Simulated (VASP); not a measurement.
All values below come from PBE GGA, VASP's PBE PAW potentials (set 64) (plane waves; VASP).

Input for VASP

### POSCAR
```
CoGa(110) slab
1
    2.8821118461     0.0000000000     0.0000000000
    0.0000000000     4.0759216014     0.0000000000
    0.0000000000     0.0000000000    25.2008037026
Ga Co
5 5
Direct
  0.5000000000   0.0000000000   0.3304328619
  0.5000000000   0.5000000000   0.4191100741
  0.5000000000   0.0000000000   0.5000000000
  0.5000000000   0.5000000000   0.5808899259
  0.5000000000   1.0000000000   0.6695671381
  1.0000000000   0.5000000000   0.3427292103
  0.0000000000   0.0000000000   0.4202327479
  0.0000000000   0.5000000000   0.5000000000
  0.0000000000   0.0000000000   0.5797672521
  0.0000000000   0.5000000000   0.6572707897
```

INCAR:
```
! general
SYSTEM  = CoGa(110) slab
PREC    = Normal
ENCUT   = 400
LREAL   = F
LASPH   = T

! electronic loop
EDIFF   = 1E-6
NELM    = 100
NELMIN  = 4
ALGO    = Normal
LMAXMIX = 4

! smearing
ISMEAR  = 1
SIGMA   = 0.1

! functional
GGA     = PE

! output
LWAVE   = F
LCHARG  = F
LORBIT  = 11
LVHAR   = T

! other
LDIPOL  = T
IDIPOL  = 3
DIPOL   = 0.5 0.5 0.5
```

File KPOINTS:
```
Automatic mesh
0
Gamma
10 7 1
0 0 0
```

POTCAR, in this order: Ga_d Co (PBE.64 set). Program: vasp_std. Read from the step before: WAVECAR.

The run wrote:

**OUTCAR**
```
 ion  position               nearest neighbor table
   1  0.500  0.000  0.330-   6 2.52   6 2.52   6 2.52   6 2.52   7 2.68   7 2.68
   2  0.500  0.500  0.419-   6 2.40   6 2.40   7 2.50   7 2.50   7 2.50   7 2.50   8 2.50   8 2.50
                             3 2.88   3 2.88
   3  0.500  0.000  0.500-   7 2.47   9 2.47   7 2.47   9 2.47   8 2.50   8 2.50   8 2.50   8 2.50
                             2 2.88   2 2.88   4 2.88   4 2.88
   4  0.500  0.500  0.581-  10 2.40  10 2.40   9 2.50   9 2.50   9 2.50   9 2.50   8 2.50   8 2.50
                             3 2.88   3 2.88
   5  0.500  0.000  0.670-  10 2.52  10 2.52  10 2.52  10 2.52   9 2.68   9 2.68
   6  0.000  0.500  0.343-   2 2.40   2 2.40   1 2.52   1 2.52   1 2.52   1 2.52   7 2.82   7 2.82
  LATTYP: Found a simple orthorhombic cell.
 ALAT       =     2.8821118461
 B/A-ratio  =     1.4142135417
 C/A-ratio  =     8.7438673613
 Subroutine PRICEL returns:
 Original cell was already a primitive cell.
 Subroutine GETGRP returns: Found  8 space group operations
The static configuration has the point symmetry D_2h.
The dynamic configuration has the point symmetry D_2h.
 Subroutine INISYM returns: Found  8 space group operations
 Subroutine IBZKPT returns following result:
 Found     24 irreducible k-points:

 Following reciprocal coordinates:
            Coordinates               Weight
  0.000000  0.000000  0.000000      1.000000
  0.100000  0.000000  0.000000      2.000000
  0.200000  0.000000  0.000000      2.000000
  0.300000  0.000000  0.000000      2.000000
  0.400000  0.000000  0.000000      2.000000
  0.500000  0.000000  0.000000      1.000000
  0.000000  0.142857  0.000000      2.000000
  0.100000  0.142857  0.000000      4.000000
  0.200000  0.142857  0.000000      4.000000
  0.300000  0.142857  0.000000      4.000000
  0.400000  0.142857  0.000000      4.000000
  0.500000  0.142857  0.000000      2.000000
  0.000000  0.285714  0.000000      2.000000
  0.100000  0.285714  0.000000      4.000000
  0.200000  0.285714  0.000000      4.000000
  0.300000  0.285714  0.000000      4.000000
  0.400000  0.285714  0.000000      4.000000
  0.500000  0.285714  0.000000      2.000000
  0.000000  0.428571  0.000000      2.000000
  0.100000  0.428571  0.000000      4.000000
  0.200000  0.428571  0.000000      4.000000
  0.300000  0.428571  0.000000      4.000000
  0.400000  0.428571  0.000000      4.000000
  0.500000  0.428571  0.000000      2.000000
   k-points           NKPTS =     24   k-points in BZ     NKDIM =     24   number of bands    NBANDS=     66
   number of dos      NEDOS =    301   number of ions     NIONS =     10
   total plane-waves  NPLWV =  35280
   dimension x,y,z NGX =    14 NGY =   20 NGZ =  126
   dimension x,y,z NGXF=    28 NGYF=   40 NGZF=  252
   ions per type =               5   5
   PREC   = normal    normal or accurate (medium, high low for compatibility)
   ISTART =      1    job   : 0-new  1-cont  2-samecut
   ICHARG =      0    charge: 1-file 2-atom 10-const
   ISPIN  =      1    spin polarized calculation?
   LNONCOLLINEAR =      F non collinear calculations
   LSORBIT =      F    spin-orbit coupling
   INIWAV =      1    electr: 0-lowe 1-rand  2-diag
   ENCUT  =  400.0 eV  29.40 Ry    5.42 a.u.   4.70  6.65 41.10*2*pi/ulx,y,z
   NELM   =    100;   NELMIN=  4; NELMDL=  0     # of ELM steps
   EDIFF  = 0.1E-05   stopping-criterion for ELM
   LREAL  =      F    real-space projection
   NLSPLINE    = F    spline interpolate recip. space projectors
   LMAXMIX     =    4 max onsite mixed and CHGCAR
   VOSKOWN=      0    Vosko Wilk Nusair interpolation
   EDIFFG = 0.1E-04   stopping-criterion for IOM
   NSW    =      0    number of steps for IOM
   NBLOCK =      1;   KBLOCK =      1    inner block; outer block
   IBRION =     -1    ionic relax: 0-MD 1-quasi-New 2-CG
   NFREE  =      0    steps in history (QN), initial steepest desc. (CG)
   ISIF   =      2    stress and relaxation
...
```

**OSZICAR**
```
       N       E                     dE             d eps       ncg     rms          rms(c)
DAV:   1    -0.503462178433E+02   -0.50346E+02   -0.66197E-03  5516   0.105E+00    0.560E-01
DAV:   2    -0.504885041941E+02   -0.14229E+00   -0.45319E-01  5416   0.799E+00    0.474E+00
DAV:   3    -0.503421537499E+02    0.14635E+00   -0.34146E-01  5116   0.648E+00    0.280E-01
DAV:   4    -0.503439002360E+02   -0.17465E-02   -0.18283E-02  4158   0.783E-01    0.283E-01
DAV:   5    -0.503436317708E+02    0.26847E-03   -0.32252E-03  3550   0.563E-01    0.598E-02
DAV:   6    -0.503436322926E+02   -0.52178E-06   -0.28769E-04  3460   0.156E-01    0.196E-02
DAV:   7    -0.503436334618E+02   -0.11693E-05   -0.35166E-05  3668   0.443E-02    0.518E-03
DAV:   8    -0.503436342761E+02   -0.81428E-06   -0.50656E-06  3370   0.219E-02
   1 F= -.50343634E+02 E0= -.50343342E+02  d E =-.875611E-03
```

File OUTCAR:
```
------------------------ aborting loop because EDIFF is reached ----------------------------------------
  FORCE on cell =-STRESS in cart. coord.  units (eV):
  Direction    XX          YY          ZZ          XY          YZ          ZX
  --------------------------------------------------------------------------------------
  Total       -6.8478428     -6.1485336     -0.3570171     -0.0000000      0.0000000      0.0000000
  in kB      -37.0606745    -33.2759979     -1.9321845     -0.0000000      0.0000000      0.0000000
  external PRESSURE =     -24.0896190 kB  Pullay stress =       0.0000000 kB
  volume of cell :      296.04
      direct lattice vectors                 reciprocal lattice vectors
     2.882111846  0.000000000  0.000000000     0.346967798  0.000000000  0.000000000
     0.000000000  4.075921601  0.000000000     0.000000000  0.245343286  0.000000000
     0.000000000  0.000000000 25.200803703     0.000000000  0.000000000  0.039681274
 POSITION                                       TOTAL-FORCE (eV/Angst)
 -----------------------------------------------------------------------------------
      1.44106      0.00000      8.32717        -0.000000     -0.000000     -0.017638
      1.44106      2.03796     10.56191        -0.000000     -0.000000     -0.012208
      1.44106      0.00000     12.60040        -0.000000     -0.000000      0.000000
      1.44106      2.03796     14.63889        -0.000000     -0.000000      0.012208
      1.44106      0.00000     16.87363        -0.000000     -0.000000      0.017638
      0.00000      2.03796      8.63705         0.000000     -0.000000     -0.004399
      0.00000      0.00000     10.59020         0.000000     -0.000000      0.018866
      0.00000      2.03796     12.60040        -0.000000     -0.000000      0.000000
      0.00000      0.00000     14.61060        -0.000000      0.000000     -0.018866
      0.00000      2.03796     16.56375        -0.000000     -0.000000      0.004399
 -----------------------------------------------------------------------------------
    total drift:                                0.000000     -0.000000      0.000000
  FREE ENERGIE OF THE ION-ELECTRON SYSTEM (eV)
  ---------------------------------------------------
  free  energy   TOTEN  =       -50.3436342761 eV

  energy  without entropy=      -50.3427586649  energy(sigma->0) =      -50.34334241

 total charge

# of ion       s       p       d       tot
------------------------------------------
    1        0.917   0.708   9.981  11.606
    2        0.867   0.896  10.049  11.812
    3        0.854   0.891  10.054  11.799
    4        0.867   0.896  10.049  11.812
    5        0.917   0.708   9.981  11.606
    6        0.385   0.374   7.434   8.193
    7        0.385   0.421   7.481   8.287
    8        0.388   0.449   7.499   8.337
    9        0.385   0.421   7.481   8.287
   10        0.385   0.374   7.434   8.193
--------------------------------------------------
tot          6.350   6.139  87.442  99.930
```
(Selected blocks of OUTCAR.)

The cell is a thin slab with vacuum, built from CoGa (CsCl type): (110) face. The run is not spin-polarised, so no magnetic state was tried.
